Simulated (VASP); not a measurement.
# SnHgN2 (P-4m2) in VASP: notebook, part 2 of 2

VASP 6.6.1.

**3. Relaxation of cell and atoms, PBE**

This run uses another cell than the first one, of 14.16 Å³/atom, 0.855 times its volume.

Contents of INCAR:

```
PREC = Accurate
ENCUT = 600
EDIFF = 1E-6
ISMEAR = 0
SIGMA = 0.1
LREAL = F
LASPH = T
NELM = 100
ALGO = Normal
ISIF = 3
LWAVE = F
LCHARG = F
GGA = PE
IBRION = 2
NSW = 100
EDIFFG = -0.05
```

Contents of KPOINTS:

```
regular mesh
0
Gamma
  6 6 4
```

Contents of POSCAR:

```
SnHgN2
1.0
    3.4211200000      0.0000000000      0.0000000000
    0.0000000000      3.4211200000      0.0000000000
    0.0000000000      0.0000000000      4.8382000000
Hg Sn N
1 1 2
Direct
    0.0000000000      0.0000000000      0.0000000000
    0.5000000000      0.5000000000      0.5000000000
    0.0000000000      0.5000000000      0.2500000000
    0.5000000000      0.0000000000      0.7500000000
```

Potentials or basis: VASP PAW PBE potentials, release 64 (Hg, Sn_d, N).

Started as:

```
$ cat potpaw_PBE.64/Hg/POTCAR potpaw_PBE.64/Sn_d/POTCAR potpaw_PBE.64/N/POTCAR > POTCAR
$ mpirun -np 1 vasp_std > vasp.out
```

OUTCAR:

```text
PREC = Accurate
   ENCUT = 600
   EDIFF = 1E-6
   ISMEAR = 0
   LREAL = F
   LASPH = T
   NELM = 100
   ISIF = 3
   GGA = PE
   IBRION = 2
   NSW = 100
   EDIFFG = -0.05

 ion  position               nearest neighbor table
   1  0.000  0.000  0.000-   3 2.10   4 2.10   3 2.10   4 2.10   2 3.42   2 3.42   2 3.42   2 3.42
                             2 3.42   2 3.42   2 3.42   2 3.42
   2  0.500  0.500  0.500-   3 2.10   4 2.10   4 2.10   3 2.10   1 3.42   1 3.42   1 3.42   1 3.42
                             1 3.42   1 3.42   1 3.42   1 3.42
   3  0.000  0.500  0.250-   1 2.10   2 2.10   1 2.10   2 2.10
   4  0.500  0.000  0.750-   1 2.10   2 2.10   2 2.10   1 2.10

  LATTYP: Found a simple tetragonal cell.
 ALAT       =     3.4211200000
 C/A-ratio  =     1.4142152278

  Lattice vectors:

 A1 = (   3.4211200000,   0.0000000000,   0.0000000000)
 A2 = (   0.0000000000,   3.4211200000,   0.0000000000)
 A3 = (   0.0000000000,   0.0000000000,   4.8382000000)

Analysis of symmetry for initial positions (statically):
=====================================================================
 Subroutine PRICEL returns:
 Original cell was already a primitive cell.

 Routine SETGRP: Setting up the symmetry group for a
 simple tetragonal supercell.

 Subroutine GETGRP returns: Found  8 space group operations
 (whereof  8 operations were pure point group operations)
 out of a pool of 16 trial point group operations.

The static configuration has the point symmetry D_2d.

[... 205 lines left out ...]
 number of electron      35.9999993 magnetization

 E-fermi :   2.9154     XC(G=0):  -9.6654

 val. band max:        2.8727095331   @ k =   0.0000   0.0000   0.0000
 cond. band min:       3.1652511760   @ k =   0.0000   0.0000   0.2500
 fundamental gap:      0.2925416429
 Fermi energy:         2.9154426815

 k-point     1 :       0.0000    0.0000    0.0000
  band No.  band energies     occupation
      1     -18.3236      2.00000
      2     -18.3102      2.00000
      3     -18.2987      2.00000
      4     -18.2987      2.00000
      5     -18.1643      2.00000
      6     -11.1195      2.00000
[... 660 lines left out ...]
  FREE ENERGIE OF THE ION-ELECTRON SYSTEM (eV)
  ---------------------------------------------------
  free  energy   TOTEN  =       -18.1108491665 eV

  energy  without entropy=      -18.1095455920  energy(sigma->0) =      -18.11019738

[... ionic steps 4 to 9 ...]

--------------------------------------- Ionic step       10  -------------------------------------------

 number of electron      36.0000018 magnetization

------------------------ aborting loop because EDIFF is reached ----------------------------------------
[... 71 lines left out ...]
--------------------------------------- Ionic step       12  -------------------------------------------

 number of electron      36.0000014 magnetization

 Free energy of the ion-electron system (eV)
  ---------------------------------------------------
  ext. energy  EPLUGINS =         0.00000000
  ---------------------------------------------------
  free energy    TOTEN  =       -18.27426417 eV

  energy without entropy =      -18.27287458  energy(sigma->0) =      -18.27356937

 E-fermi :   4.6120     XC(G=0): -10.5322

 val. band max:        4.5738865567   @ k =   0.0000   0.0000   0.0000
 cond. band min:       4.8516876707   @ k =   0.0000   0.0000   0.2500
 fundamental gap:      0.2778011140
 Fermi energy:         4.6119954211

 k-point     1 :       0.0000    0.0000    0.0000
  band No.  band energies     occupation
      1     -16.7669      2.00000
      2     -16.5669      2.00000
      3     -16.5669      2.00000
      4     -16.5470      2.00000
      5     -16.3931      2.00000
      6     -10.7019      2.00000
[... 622 lines left out ...]
  FREE ENERGIE OF THE ION-ELECTRON SYSTEM (eV)
  ---------------------------------------------------
  free  energy   TOTEN  =       -18.2742641690 eV

  energy  without entropy=      -18.2728745795  energy(sigma->0) =      -18.27356937

 reached required accuracy - stopping structural energy minimisation
```

CONTCAR:

```text
SnHgN2
   1.00000000000000
     3.5150570172844828    0.0000000000000000    0.0000000000000000
     0.0000000000000000    3.5150570172844828    0.0000000000000000
    -0.0000000000000000    0.0000000000000000    5.3965334738058486
  Hg              Sn              N
     1     1     2
Direct
     1.0000000000000000    0.0000000000000000    1.0000000000000000
     0.5000000000000000    0.5000000000000000    0.5000000000000000
     1.0000000000000000    0.5000000000000000    0.2855114684481772
     0.5000000000000000    0.0000000000000000    0.7144885315518227

  0.00000000E+00  0.00000000E+00  0.00000000E+00
  0.00000000E+00  0.00000000E+00  0.00000000E+00
  0.00000000E+00  0.00000000E+00  0.00000000E+00
  0.00000000E+00  0.00000000E+00  0.00000000E+00
```

Wall time 3 min (1 thread of AMD EPYC 9R14 (Zen 4), shared host); peak memory 0.19 GiB.

Results:

```yaml
Free_energy: -18.2743 eV
Relaxed_volume: 16.67 Å³/atom
Relaxed_cell: a = 3.515 Å, b = 3.515 Å, c = 5.397 Å, α = 90.00°, β = 90.00°, γ = 90.00°
Space_group_after_relaxing_to_0.05_Å: P-4m2 (No. 115)
Energy_gained_by_relaxing: 307.5 meV/atom
Ionic_steps: 12
Pressure_after_relaxing: -0.2 GPa
Largest_force_after_relaxing: 0.015 eV/Å
Band_gap_on_the_k_mesh: none (metal or under the smearing width)
```

Forces in eV/Å, atoms in the order of the input:
```
Hg   0.000  0.000  0.000
Sn   0.000  0.000  0.000
N    0.000  0.000 -0.015
N    0.000  0.000  0.015
```

Step by step:
```tsv
step	energy change (eV)	largest force (eV/Å)	pressure (GPa)	volume (Å³)
1	0.0000	3.0480	28.03	56.63
2	-0.5530	0.3767	-12.85	79.44
3	-1.0666	1.0806	-2.80	68.31
4	-1.0672	1.1091	-2.38	68.02
5	-1.0671	1.1327	-1.99	67.78
6	-1.1776	0.5081	-0.20	66.56
7	-1.2028	0.0042	1.49	65.71
8	-1.2173	0.1189	-0.51	66.97
9	-1.2175	0.1380	-0.82	67.16
10	-1.2264	0.1287	-0.36	66.87
11	-1.2290	0.1202	0.09	66.57
12	-1.2300	0.0145	-0.15	66.68
```

Final structure:
```
Hg Sn N
1.0
     3.51506    0.00000    0.00000
     0.00000    3.51506    0.00000
     0.00000    0.00000    5.39653
Hg Sn N
1 1 2
Direct
  0.00000 0.00000 0.00000
  0.50000 0.50000 0.50000
  0.00000 0.50000 0.28551
  0.50000 0.00000 0.71449
```

Levels at points of the mesh, in eV from the Fermi level:
| k point | band 15 | band 16 | band 17 | band 18 | band 19 | band 20 | band 21 | band 22 |
| --- | --- | --- | --- | --- | --- | --- | --- | --- |
| (0.00, 0.00, 0.00) | -3.05 | -1.56 | -0.98 | -0.04 | -0.04 | 2.92 | 4.30 | 8.55 |
| (0.50, 0.00, 0.00) | -3.12 | -2.65 | -2.20 | -0.33 | 2.65 | 3.30 | 4.91 | 6.51 |
| (0.50, 0.50, 0.00) | -3.56 | -2.24 | -2.24 | -1.92 | 2.72 | 2.72 | 3.87 | 4.93 |
| (0.00, 0.00, 0.50) | -2.44 | -2.44 | -0.68 | -0.68 | 1.41 | 1.96 | 4.26 | 6.46 |
| (0.50, 0.00, 0.50) | -2.25 | -1.22 | -1.17 | -0.26 | 1.60 | 1.85 | 5.65 | 6.05 |
| (0.50, 0.50, 0.50) | -3.23 | -3.06 | -3.06 | -2.86 | 4.65 | 4.88 | 4.88 | 5.02 |

Caveat: the volume moved by over 15 % at a fixed basis, so the end points are rough; the relaxation stopped at a loose force limit of 0.05 eV/Å, so its end isn't a converged minimum. Spin-orbit coupling is left out, which matters for the levels of Hg.
